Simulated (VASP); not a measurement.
```
WSi2
1.0
   -1.61540     1.63418     3.96506
    1.61540    -1.63418     3.96506
    1.61540     1.63418    -3.96506
Si W
2 1
Direct
  0.66500   0.66500   0.00000
  0.33500   0.33500   0.00000
  0.00000   0.01659   0.01659
```

Computed with PBE GGA, VASP's PBE PAW potentials (set 64) (plane waves; VASP 6.6.1). Run with 400 eV cut-off, 12×12×12 Γ-centred mesh, first-order Methfessel-Paxton smearing of 0.10 eV, potentials Si W_sv.

Unless said otherwise, spin-orbit coupling is left out, though it shifts the bands of the heavy elements here.

Question: What does the run give for the energy per atom (σ→0), pressure, largest force, band gap (on the k-mesh) with the smallest direct gap where there is one?

Answer: 
The band gap (on the k-mesh) comes out as none (metal, semimetal or under 0.01 eV). The energy per atom (σ→0) is -797.2 kJ/mol of atoms. The pressure is -4.07 GPa and the largest force comes out as 0.01940 Ry/bohr.

Total energies compare only between runs with the same potentials, cut-off and functional.

The compound is WSi2 in the MoSi2 type structure. The cell was not relaxed at this level.
